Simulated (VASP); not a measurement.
## TlGa under changes of volume

One of the cells (28.231 Å³/atom); the others are scaled copies at fixed shape and fractional positions:

```
CELL_PARAMETERS angstrom
0.00000 3.04492 3.04492
3.04492 0.00000 3.04492
3.04492 3.04492 0.00000
ATOMIC_POSITIONS crystal
Tl 0.00000 0.00000 0.00000
Ga 0.50000 0.50000 0.50000
```

The cell was built by a generator and needn't be a form met in nature.

* Program: VASP 6.6.1
* Functional: r2SCAN
* Potentials or basis: VASP PAW PBE potentials, release 64 (Tl_d, Ga_d)
* Cutoff: 520 eV
* k mesh: 8 × 8 × 8
* Occupations: fermi-dirac, width 0.05 eV
* Spin: no spin polarisation

```tsv
volume (Å³/atom)	energy over the lowest point (meV/atom)	pressure (GPa)
26.017	0.00	-0.7
26.570	3.70	-1.4
27.124	9.56	-1.9
28.231	26.78	-3.0
28.785	37.65	-3.3
29.338	?	?
```

Q: What does the run at 29.338 Å³/atom give?

A: Energy over the lowest point 49.76 meV/atom; pressure -3.7 GPa.

Worked out: A Birch-Murnaghan fit of order 3 (a polynomial in V^(-2/3)) to the other rows has its minimum at 25.50 Å³/atom, just outside them, with B0 = V·E''(V) = 38 GPa and B' = 5.3. It gives 49.76 meV/atom at 29.338 Å³/atom, against the run's 49.76, and -dE/dV = -3.7 GPa, against -3.7.

Energies are extrapolated to zero smearing.

Caveats: the PAW data sets were made with another functional, which shifts forces and pressure a little.

Timing: 6 timed runs behind this (r2SCAN equation of state; inputs of 2 atoms) needed 62 to 74 s of wall time each (median 66 s), on one MPI rank of Intel Xeon Platinum 8375C (Ice Lake). Launch command: `mpirun -np 1 vasp_std > vasp.out`. The hosts were shared with other jobs, which can slow a run.
